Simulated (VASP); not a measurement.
```yaml
crystal:
  lattice:
    - [4.89000, 0.00000, 0.00000]
    - [0.00000, 4.89000, 0.00000]
    - [0.00000, 0.00000, 4.89000]
  atoms:
    - { symbol: Si, position: [0.50287, 0.49179, 0.50003] }
    - { symbol: Si, position: [0.99656, 0.00781, 0.99839] }
    - { symbol: Mo, position: [0.25153, 0.99600, 0.48897] }
    - { symbol: Mo, position: [0.49887, 0.25871, 0.00614] }
    - { symbol: Mo, position: [0.49935, 0.74977, 0.99482] }
    - { symbol: Mo, position: [0.73532, 0.99857, 0.50176] }
    - { symbol: Mo, position: [0.00304, 0.49633, 0.75963] }
    - { symbol: Mo, position: [0.01247, 0.50101, 0.25025] }
```

These are PBE GGA, VASP's PBE PAW potentials (set 64) (plane waves; VASP) values and carry that method's errors. Run with 300 eV cut-off, 5×5×5 Γ-centred mesh, first-order Methfessel-Paxton smearing of 0.10 eV, potentials Si Mo_sv.

At this cut-off the stress carries a Pulay error, which pulls relaxed volumes low.

Task: Which forces act on the atoms, in eV/Å?

Result: 
```json
[
 {"atom": "Si1", "Fx": "0.084", "Fy": "0.374", "Fz": "0.090"},
 {"atom": "Si2", "Fx": "0.086", "Fy": "-0.433", "Fz": "-0.039"},
 {"atom": "Mo3", "Fx": "-1.178", "Fy": "0.088", "Fz": "0.799"},
 {"atom": "Mo4", "Fx": "0.183", "Fy": "-0.843", "Fz": "-0.545"},
 {"atom": "Mo5", "Fx": "0.141", "Fy": "0.535", "Fz": "0.296"},
 {"atom": "Mo6", "Fx": "1.648", "Fy": "-0.093", "Fz": "-0.227"},
 {"atom": "Mo7", "Fx": "-0.068", "Fy": "0.356", "Fz": "-1.062"},
 {"atom": "Mo8", "Fx": "-0.895", "Fy": "0.017", "Fz": "0.688"}
]
```

Task: Give the stress tensor in GPa (positive for a compressed cell).

Result: 
```
 3.14  -0.03  -0.18
-0.03   2.79  -0.13
-0.18  -0.13   2.92
```
The pressure is its mean diagonal, 2.95 GPa.

The structure is a typed Mo3Si crystal. The cell was not relaxed at this level, atoms are displaced from their ideal sites.
